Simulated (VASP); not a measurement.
VASP input:

KPOINTS:
```
Automatic mesh
0
Gamma
4 4 4
0 0 0
```

POSCAR:
```
NaNbO3
1
    4.0093400000     0.0000000000     0.0000000000
    0.0000000000     4.0093400000     0.0000000000
    0.0000000000     0.0000000000     4.0093400000
Na Nb O
1 1 3
Direct
  0.0000000000   0.0000000000   0.0000000000
  0.5000000000   0.5000000000   0.5000000000
  0.5000000000   0.5000000000   0.0000000000
  0.0000000000   0.5000000000   0.5000000000
  0.5000000000   0.0000000000   0.5000000000
```

INCAR:
```
SYSTEM = NaNbO3
PREC = Accurate
ENCUT = 300
EDIFF = 1E-6
NELM = 100
ALGO = Normal
LREAL = .FALSE.
LASPH = .TRUE.
ISMEAR = 0
SIGMA = 0.05
GGA = PE
LMAXMIX = 4
LWAVE = .FALSE.
LCHARG = .FALSE.
ISIF = 3
IBRION = 2
NSW = 40
EDIFFG = -0.01
```

POTCAR, in this order: Na_pv Nb_sv O (PBE.64 set). Program: vasp_std.

Output of the run:

### standard output
```
...
       N       E                     dE             d eps       ncg     rms          rms(c)
DAV:   1    -0.889043694999E+02   -0.49640E+02   -0.19079E+03   553   0.468E+02    0.964E+01
DAV:   2    -0.381200778529E+02    0.50784E+02   -0.13028E+02   558   0.116E+02    0.306E+01
DAV:   3    -0.285901506834E+02    0.95299E+01   -0.33831E+01   826   0.605E+01    0.142E+01
DAV:   4    -0.289352092096E+02   -0.34506E+00   -0.30284E+00   711   0.908E+00    0.101E+01
DAV:   5    -0.294458985079E+02   -0.51069E+00   -0.21142E+00   779   0.695E+00    0.262E+00
DAV:   6    -0.294984502175E+02   -0.52552E-01   -0.11574E-01   540   0.322E+00    0.478E-01
DAV:   7    -0.295012572179E+02   -0.28070E-02   -0.51091E-02   713   0.117E+00    0.233E-01
DAV:   8    -0.295009379909E+02    0.31923E-03   -0.16368E-03   617   0.344E-01    0.233E-02
DAV:   9    -0.295009337007E+02    0.42903E-05   -0.13111E-04   658   0.932E-02    0.215E-02
DAV:  10    -0.295009313535E+02    0.23472E-05   -0.58412E-06   511   0.251E-02    0.674E-03
DAV:  11    -0.295009311960E+02    0.15748E-06   -0.26763E-06   412   0.131E-02
   2 F= -.29500931E+02 E0= -.29500931E+02  d E =0.976366E+01
 trial-energy change:    9.763658  1 .order   10.610405   -7.911204   29.132015
 step:   0.2385(harm=  0.2136)  dis= 0.00000  next Energy=   -40.219381 (dE=-0.955E+00)
 bond charge predicted
       N       E                     dE             d eps       ncg     rms          rms(c)
DAV:   1    -0.656028226566E+02   -0.36102E+02   -0.11331E+03   617   0.448E+02    0.428E+01
DAV:   2    -0.472129847196E+02    0.18390E+02   -0.94306E+01   652   0.845E+01    0.271E+01
DAV:   3    -0.401313754973E+02    0.70816E+01   -0.66510E+01   703   0.616E+01    0.113E+01
DAV:   4    -0.399381450530E+02    0.19323E+00   -0.47846E+00   524   0.154E+01    0.693E+00
DAV:   5    -0.401548464589E+02   -0.21670E+00   -0.38385E-01   725   0.348E+00    0.605E+00
DAV:   6    -0.403822764043E+02   -0.22743E+00   -0.42782E-01   531   0.612E+00    0.118E+00
DAV:   7    -0.403732686749E+02    0.90077E-02   -0.10518E-01   663   0.213E+00    0.114E-01
DAV:   8    -0.403733836181E+02   -0.11494E-03   -0.19080E-03   618   0.333E-01    0.790E-02
DAV:   9    -0.403734549400E+02   -0.71322E-04   -0.21391E-04   788   0.808E-02    0.536E-02
DAV:  10    -0.403734623354E+02   -0.73955E-05   -0.54311E-05   605   0.589E-02    0.134E-02
DAV:  11    -0.403734630849E+02   -0.74950E-06   -0.57954E-06   496   0.237E-02
   3 F= -.40373463E+02 E0= -.40373463E+02  d E =-.110887E+01
 curvature:  -0.11 expect dE=-0.174E-01 dE for cont linesearch -0.174E-01
 ZBRENT: interpolating
 opt :   0.2670  next Energy=   -40.389677 (dE=-0.113E+01)
 bond charge predicted
       N       E                     dE             d eps       ncg     rms          rms(c)
DAV:   1    -0.404351169625E+02   -0.61655E-01   -0.14555E+00   554   0.139E+01    0.168E+00
DAV:   2    -0.404028537582E+02    0.32263E-01   -0.11396E-01   565   0.281E+00    0.708E-01
DAV:   3    -0.403938170556E+02    0.90367E-02   -0.27673E-02   806   0.164E+00    0.236E-01
DAV:   4    -0.403939281561E+02   -0.11110E-03   -0.24906E-03   727   0.277E-01    0.167E-01
DAV:   5    -0.403941930209E+02   -0.26486E-03   -0.51820E-04   752   0.101E-01    0.102E-01
DAV:   6    -0.403943650682E+02   -0.17205E-03   -0.40337E-04   791   0.983E-02    0.155E-02
DAV:   7    -0.403943635090E+02    0.15592E-05   -0.12508E-05   570   0.252E-02    0.343E-03
DAV:   8    -0.403943636853E+02   -0.17623E-06   -0.17335E-06   472   0.760E-03
   4 F= -.40394364E+02 E0= -.40394364E+02  d E =-.112977E+01
 curvature:  -0.10 expect dE=-0.901E-03 dE for cont linesearch -0.901E-03
 ZBRENT: interpolating
 opt :   0.2758  next Energy=   -40.395543 (dE=-0.113E+01)
 bond charge predicted
       N       E                     dE             d eps       ncg     rms          rms(c)
DAV:   1    -0.403994022535E+02   -0.50387E-02   -0.13677E-01   554   0.428E+00    0.516E-01
DAV:   2    -0.403963941981E+02    0.30081E-02   -0.10688E-02   565   0.862E-01    0.219E-01
DAV:   3    -0.403955345057E+02    0.85969E-03   -0.25988E-03   815   0.505E-01    0.715E-02
DAV:   4    -0.403955480987E+02   -0.13593E-04   -0.23701E-04   706   0.850E-02    0.506E-02
DAV:   5    -0.403955759283E+02   -0.27830E-04   -0.46087E-05   722   0.308E-02    0.311E-02
DAV:   6    -0.403955969729E+02   -0.21045E-04   -0.38707E-05   782   0.303E-02    0.466E-03
DAV:   7    -0.403955968567E+02    0.11624E-06   -0.12128E-06   407   0.808E-03
   5 F= -.40395597E+02 E0= -.40395597E+02  d E =-.113101E+01
 curvature:  -0.13 expect dE=-0.226E-07 dE for cont linesearch -0.226E-07
 trial: gam=-0.00015 g(F)=  0.708E-67 g(S)=  0.173E-06 ort = 0.117E-02 (trialstep = 0.855E+00)
 search vector abs. value=  0.100E-09
 reached required accuracy - stopping structural energy minimisation
```

### OUTCAR
```
------------------------ aborting loop because EDIFF is reached ----------------------------------------
  FORCE on cell =-STRESS in cart. coord.  units (eV):
  Direction    XX          YY          ZZ          XY          YZ          ZX
  --------------------------------------------------------------------------------------
  Total       -0.0024481     -0.0024481     -0.0024481      0.0000000     -0.0000000     -0.0000000
  in kB       -0.0696515     -0.0696515     -0.0696515      0.0000000     -0.0000000     -0.0000000
  external PRESSURE =      -0.0696515 kB  Pullay stress =       0.0000000 kB
  volume of cell :       56.31
      direct lattice vectors                 reciprocal lattice vectors
     3.832975721 -0.000000000 -0.000000000     0.260893904  0.000000000 -0.000000000
    -0.000000000  3.832975721 -0.000000000     0.000000000  0.260893904  0.000000000
     0.000000000 -0.000000000  3.832975721     0.000000000  0.000000000  0.260893904
 POSITION                                       TOTAL-FORCE (eV/Angst)
 -----------------------------------------------------------------------------------
      0.00000      0.00000      0.00000        -0.000000      0.000000      0.000000
      1.91649      1.91649      1.91649         0.000000     -0.000000      0.000000
      1.91649      1.91649     -0.00000        -0.000000      0.000000      0.000000
      0.00000      1.91649      1.91649         0.000000     -0.000000      0.000000
      1.91649     -0.00000      1.91649        -0.000000     -0.000000      0.000000
 -----------------------------------------------------------------------------------
    total drift:                                0.000000     -0.000000     -0.000000
  FREE ENERGIE OF THE ION-ELECTRON SYSTEM (eV)
  ---------------------------------------------------
  free  energy   TOTEN  =       -40.3955968567 eV

  energy  without entropy=      -40.3955968567  energy(sigma->0) =      -40.39559686

 reached required accuracy - stopping structural energy minimisation
```
(Selected blocks of OUTCAR.)

### Question
From input and log, find the fault in this run and mend it.

### Answer
The cause: ENCUT is too low for a cell relaxation, so Pulay stress biases the volume. The run ends without an error. Against the sound run, the energy per atom (σ→0) decreases by 0.291 eV/atom; the pressure rises by 0.01 GPa; the band gap increases by 0.21 eV. To mend it, set ENCUT = 520.

The mended run (PBE GGA, plane waves, VASP's PBE PAW potentials (set 64)) converges, and its OSZICAR ends with
```
   3 F= -.38941051E+02 E0= -.38941051E+02  d E =-.244906E-01
```

The structure comes from a computed database's NaNbO3 entry (Pm-3m); how it stands against other phases isn't given here.
